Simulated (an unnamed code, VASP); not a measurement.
# InAsH2 (InAs wire along [110], 10 atoms a period, H-terminated) in two plane-wave programs, part 3 of 3

Aim: how closely do two programs agree when they are given the same cell, functional and k mesh? Of the first pair: The structure shown is the start of the unnamed-code relaxation below; VASP solves that cell, so the two are compared at the walk's first step.

VASP 6.6.1 and the unnamed code.

So far. Step 4 (Side by side): The forces differ by 31 meV/Å r.m.s., which is 9.1 % of the r.m.s. force of 0.336 eV/Å (both taken over all components). Step 6 (unnamed code: relaxation, PBE): This is the run of step 2 again, met here at its other cell.

### 7. VASP: single point, PBE, cell relaxed in part, pair 2

Level of this step: PBE; plane waves and PAW (As, H, In_d) (VASP).

The same cell, functional, mesh and smearing now go to VASP, with its own data sets.

INCAR

```
SYSTEM = InAsH2
PREC = Accurate
ENCUT = 500
EDIFF = 1E-06
NELM = 120
ISMEAR = -1
SIGMA = 0.05
LREAL = .FALSE.
ALGO = Normal
GGA = PE
NBANDS = 70
LORBIT = 11
LWAVE = .FALSE.
LCHARG = .FALSE.
ISIF = 2
LASPH = .TRUE.
GGA_COMPAT = .FALSE.
EFERMI = MIDGAP
KPAR = 4
```

POSCAR

```
InAsH2
1.0
   16.4600000000      0.0000000000      0.0000000000
    0.0000000000     16.2720000000      0.0000000000
    0.0000000000      0.0000000000      4.4956435976
As H In
5 10 5
Direct
    0.2812771229      0.5690396663      0.0000000000
    0.6279633630      0.5528745656      0.0000000000
    0.4427475466      0.6931284562      0.5000000000
    0.4441836653      0.4246657236      0.5000000000
    0.6332356922      0.3166330278      0.0000000000
    0.2917950586      0.8031249070      0.0000000000
    0.6656776753      0.6387743651      0.0000000000
    0.2187681641      0.5727097104      0.2495260365
    0.7956910651      0.4406159571      0.3487441395
    0.4903266264      0.2003293750      0.5000000000
    0.5018697088      0.7653436053      0.5000000000
    0.7956910651      0.4406159571      0.6512558605
    0.2187681641      0.5727097104      0.7504739635
    0.2776675464      0.3424389052      0.0000000000
    0.6820647381      0.2367159395      0.0000000000
    0.3554956683      0.7181302814      0.0000000000
    0.3549025946      0.4154683396      0.0000000000
    0.7502129612      0.4354684475      0.0000000000
    0.5448800003      0.2923363740      0.5000000000
    0.5380858116      0.5574674339      0.5000000000
```

KPOINTS

```
Automatic mesh
0
Gamma
1 1 19
0 0 0
```

The projector-augmented-wave data sets are As, H and In_d (PBE family, release 64).

Started as:

```
$ mpirun -np 4 vasp_std
```

The log of the run:

```text
[banner, memory and clock lines left out]
running    4 mpi-ranks, on    1 nodes
[...]
[... a notice as in an earlier step ...]

 LDA part: xc-table for (Slater+PW92), standard interpolation
 POSCAR, INCAR and KPOINTS ok, starting setup
[...]
entering main loop
       N       E                     dE             d eps       ncg     rms          rms(c)
DAV:   1     0.722896828931E+03    0.72290E+03   -0.36631E+04  1656   0.107E+03
DAV:   2     0.105260183786E+02   -0.71237E+03   -0.69489E+03  1678   0.268E+02
DAV:   3    -0.678225301384E+02   -0.78349E+02   -0.77866E+02  1712   0.121E+02
DAV:   4    -0.714987264008E+02   -0.36762E+01   -0.36656E+01  1720   0.301E+01
[...]
DAV:  24    -0.678820720822E+02   -0.43619E-05   -0.32424E-07  1168   0.153E-03    0.125E-03
DAV:  25    -0.678820736068E+02   -0.15246E-05   -0.15288E-07  1168   0.109E-03    0.655E-04
DAV:  26    -0.678820740604E+02   -0.45361E-06   -0.62008E-08  1192   0.772E-04
   1 F= -.67882074E+02 E0= -.67881841E+02  d E =-.466894E-03
```

OUTCAR, selected parts (step 7):

```text
  Total       -0.0049600     -0.0275598      0.0879742      0.0067904      0.0000000      0.0000000
  in kB       -0.0065997     -0.0366711      0.1170585      0.0090352      0.0000000      0.0000000
  external PRESSURE =       0.0245959 kB  Pullay stress =       0.0000000 kB

 POSITION                                       TOTAL-FORCE (eV/Angst)
 -----------------------------------------------------------------------------------
      4.62982      9.25941      0.00000         0.112211     -0.002338      0.000000
     10.33628      8.99637      0.00000        -0.029033     -0.050463      0.000000
      7.28762     11.27859      2.24782        -0.036630     -0.044874      0.000000
      7.31126      6.91016      2.24782         0.009389     -0.003242      0.000000
     10.42306      5.15225      0.00000        -0.040265      0.067543      0.000000
      4.80295     13.06845      0.00000         0.006084     -0.008650      0.000000
     10.95705     10.39414      0.00000         0.022884      0.052774      0.000000
      3.60092      9.31913      1.12178        -0.057041      0.001275      0.055900
     13.09707      7.16970      1.56783        -0.006452      0.001306     -0.005787
      8.07078      3.25976      2.24782         0.008118      0.018022      0.000000
      8.26078     12.45367      2.24782         0.044817      0.050988      0.000000
     13.09707      7.16970      2.92781        -0.006452      0.001306      0.005787
      3.60092      9.31913      3.37386        -0.057041      0.001275     -0.055900
      4.57041      5.57217      0.00000         0.012033      0.015137      0.000000
[...]
-----------------------------------------------------------------------------------
    total drift:                                0.002518      0.000560      0.000002

  FREE ENERGIE OF THE ION-ELECTRON SYSTEM (eV)
  ---------------------------------------------------
  free  energy   TOTEN  =       -67.8820740604 eV

  energy  without entropy=      -67.8816071659  energy(sigma->0) =      -67.88184061

[... 1 part as in an earlier step ...]

[... 2 further parts left out ...]
[key lines of the parts left out:]
E-fermi :  -1.7141
```

### 8. Side by side

What differs besides the data sets and the points named for the pairs above, as far as they apply: the data sets hold 150 valence electrons in the unnamed code (on its default PAW (the set named soft_2) files) and 100 in VASP; the cutoff is 420 eV in the unnamed code and 500 eV in VASP; the unnamed code's pressure holds a Pulay correction, VASP's none. Total energies have different zeros and are not compared.

Compared:

| quantity | unnamed code | VASP | difference |
| --- | --- | --- | --- |
| pressure (GPa) | -0.01 | 0.00 | -0.01 |
| gap on the k mesh (eV) | 0.513 | 0.501 | +0.011 |

Forces on 7 of the 20 atoms, those with the largest forces and the largest differences (eV/Å; atoms numbered as in POSCAR):

| atom | unnamed code x, y, z | VASP x, y, z |
| --- | --- | --- |
| As1 | 0.001, 0.007, 0.000 | 0.112, -0.002, 0.000 |
| As2 | -0.001, 0.021, 0.000 | -0.029, -0.050, 0.000 |
| As5 | -0.003, -0.002, 0.000 | -0.040, 0.068, 0.000 |
| H8 | 0.000, -0.002, -0.004 | -0.057, 0.001, 0.056 |
| H11 | -0.005, -0.010, 0.000 | 0.045, 0.051, 0.000 |
| H13 | 0.000, -0.002, 0.004 | -0.057, 0.001, -0.056 |
| H15 | 0.003, 0.003, 0.000 | 0.045, -0.064, 0.000 |

The forces differ by 33 meV/Å r.m.s., where the r.m.s. force is 0.006 eV/Å in the unnamed code and 0.030 eV/Å in VASP: the atoms lie near their places of rest in the unnamed code, so a percentage would say little (all taken over all components). A gap on the mesh is an upper bound, since the band edges may lie between its points.

### 9. Outcome

```
r.m.s. force difference (single point, PBE, start cell, pair 1)           : 9.1 % of the r.m.s. force
r.m.s. force difference (single point, PBE, cell relaxed in part, pair 2) : 33 meV/Å
```

In words: The r.m.s. force difference is 9.1 % of the r.m.s. force (single point, PBE, start cell, pair 1), beyond the 3 % picked in this series as the mark of a large difference. The data sets hold unlike numbers of valence electrons (150 in the unnamed code and 100 in VASP), so part of the differences may come from the potentials. Single point, PBE, start cell, pair 1, VASP with the data sets As_d, H and In_d and a cutoff of 520 eV: r.m.s. force difference goes from 31 to 13 meV/Å. What causes the difference of the single point, PBE, cell relaxed in part, pair 2 pair stays open here. Such differences can come from data sets, numerical settings and the points named under the comparisons, not from the functional's error against experiment.

[Lines on the potential files, build, host, timing and source positions are cut from VASP's logs without a mark.]

[Logs are printed without paths, hosts, clocks, repeated set-up lines and the standing remarks that a program may print on its own settings, such as how far it seeks lower states.]

[Hosts, paths, dates, database ids (printed as entryN), source tags and the programs' standing remarks are cut or masked in the printed files.]

[VASP runs that did not converge can be left out without a line of their own.]
